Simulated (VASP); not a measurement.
OSZICAR of a VASP run on SiRu (space group Pm-3m):

OSZICAR:
```
       N       E                     dE             d eps       ncg     rms          rms(c)
DAV:   1     0.641929017817E+02    0.64193E+02   -0.77573E+03  1038   0.891E+02
DAV:   2    -0.170336083381E+02   -0.81227E+02   -0.78963E+02  1070   0.259E+02
DAV:   3    -0.181566046953E+02   -0.11230E+01   -0.11157E+01  1040   0.312E+01
DAV:   4    -0.181659860611E+02   -0.93814E-02   -0.93781E-02  1074   0.276E+00
DAV:   5    -0.181662146606E+02   -0.22860E-03   -0.22860E-03  1092   0.351E-01    0.178E+01
DAV:   6    -0.174983598498E+02    0.66785E+00   -0.41903E+00   935   0.229E+01    0.411E+00
DAV:   7    -0.173799785265E+02    0.11838E+00   -0.42309E-01   920   0.762E+00    0.394E+00
DAV:   8    -0.173550349775E+02    0.24944E-01   -0.51793E-02   965   0.195E+00    0.383E-01
DAV:   9    -0.173548751178E+02    0.15986E-03   -0.50333E-04  1075   0.194E-01    0.263E-01
DAV:  10    -0.173548442489E+02    0.30869E-04   -0.15890E-04  1060   0.160E-01    0.224E-02
DAV:  11    -0.173548376826E+02    0.65663E-05   -0.11133E-05  1080   0.425E-02    0.107E-02
DAV:  12    -0.173548371747E+02    0.50797E-06   -0.20329E-07   510   0.435E-03
   1 F= -.17354837E+02 E0= -.17351067E+02  d E =-.753991E-02
```

Question: Which electronic solver shows in the log?

Answer: It is blocked Davidson (ALGO = Normal, or the opening steps of other solvers). The INCAR had ALGO = Normal.

Question: Can the final energy be trusted as converged?

Answer: The run converged. It stopped with EDIFF = 1E-6, NELM = 100 (PBEsol GGA, plane waves, VASP's PBE PAW potentials (set 64)).

The structure comes from a computed database's SiRu entry (Pm-3m); how it stands against other phases isn't given here. The cell was not relaxed at this level. The run is one of a series of settings (GGA = PS, POTCAR Si Ru_pv (PBE.64 set) against the base run), some of them coarse on purpose.
